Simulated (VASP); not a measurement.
Here is the system:

```
CELL_PARAMETERS angstrom
      4.09648     0.00000     0.00000
      0.00000     4.09648     0.00000
      0.00000     0.00000     4.09648
ATOMIC_POSITIONS crystal
  Sr 0.50000 0.50000 0.50000
  Hf 0.00000 0.00000 0.00000
  O  0.00000 0.50000 0.00000
  O  0.50000 0.00000 0.00000
  O  0.00000 0.98169 0.50000
```

All values below come from PBEsol GGA, VASP's PBE PAW potentials (set 64) (plane waves; VASP 6.6.1). Settings: 600 eV cut-off, 6×6×6 Γ-centred mesh, Gaussian smearing of 0.050 eV, potentials Sr_sv Hf_pv O.

### Question
Which forces act on the atoms, in eV/Å?

### Answer

| atom | Fx | Fy | Fz |
|---|---|---|---|
| Sr1 | 0.000 | 0.094 | 0.000 |
| Hf2 | 0.000 | -0.007 | 0.000 |
| O3 | 0.000 | -0.295 | 0.000 |
| O4 | 0.000 | 0.062 | 0.000 |
| O5 | 0.000 | 0.146 | 0.000 |

### Question
Give the stress tensor in GPa (positive for a compressed cell).

### Answer

```
-0.26   0.00   0.00
 0.00  -0.19   0.00
 0.00   0.00  -0.45
```
The pressure is its mean diagonal, -0.30 GPa.

The structure comes from a computed database's SrHfO3 entry (Pm-3m); how it stands against other phases isn't given here. This cell was strained or had an atom moved on purpose.
